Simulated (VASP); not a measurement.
OSZICAR of a VASP run on CsPbI3 (cubic perovskite):

File OSZICAR:
```
       N       E                     dE             d eps       ncg     rms          rms(c)
DAV:   1     0.366054094032E+03    0.36605E+03   -0.17899E+04   520   0.145E+03
DAV:   2     0.231806856519E+02   -0.34287E+03   -0.33588E+03   650   0.314E+02
DAV:   3    -0.148452715733E+02   -0.38026E+02   -0.37936E+02   640   0.112E+02
DAV:   4    -0.162528339745E+02   -0.14076E+01   -0.14059E+01   760   0.285E+01
DAV:   5    -0.162908505241E+02   -0.38017E-01   -0.38011E-01   688   0.327E+00    0.402E+00
DAV:   6    -0.160338628186E+02    0.25699E+00   -0.45497E-01   748   0.473E+00    0.269E+00
DAV:   7    -0.159925077356E+02    0.41355E-01   -0.29176E-01   728   0.278E+00    0.944E-01
DAV:   8    -0.159909630804E+02    0.15447E-02   -0.40092E-02   602   0.166E+00    0.216E-01
DAV:   9    -0.159907009396E+02    0.26214E-03   -0.48807E-03   748   0.630E-01    0.728E-02
DAV:  10    -0.159905635825E+02    0.13736E-03   -0.64684E-04   634   0.211E-01    0.323E-02
DAV:  11    -0.159905671968E+02   -0.36143E-05   -0.13495E-04   668   0.731E-02    0.315E-02
DAV:  12    -0.159905658648E+02    0.13320E-05   -0.94543E-06   650   0.171E-02    0.194E-02
DAV:  13    -0.159905652112E+02    0.65362E-06   -0.12139E-06   696   0.758E-03    0.761E-03
DAV:  14    -0.159905647935E+02    0.41769E-06   -0.12266E-06   660   0.866E-03    0.183E-03
DAV:  15    -0.159905647903E+02    0.32392E-08   -0.28781E-07   564   0.342E-03
   1 F= -.15990565E+02 E0= -.15990565E+02  d E =-.770147E-13
```

Task: Which electronic solver shows in the log?

Result: It is blocked Davidson (ALGO = Normal, or the opening steps of other solvers). The INCAR had ALGO = Normal.

Task: Can the final energy be trusted as converged?

Result: Self-consistency was reached. It stopped with EDIFF = 1E-7, NELM = 100 (LDA (Ceperley-Alder, Perdew-Zunger), plane waves, VASP's LDA PAW potentials (set 64)).

The compound is CsPbI3 in the cubic perovskite structure, the ideal cubic form; the compound distorts at low or room temperature. It was relaxed first, which changed the volume by -6 %.
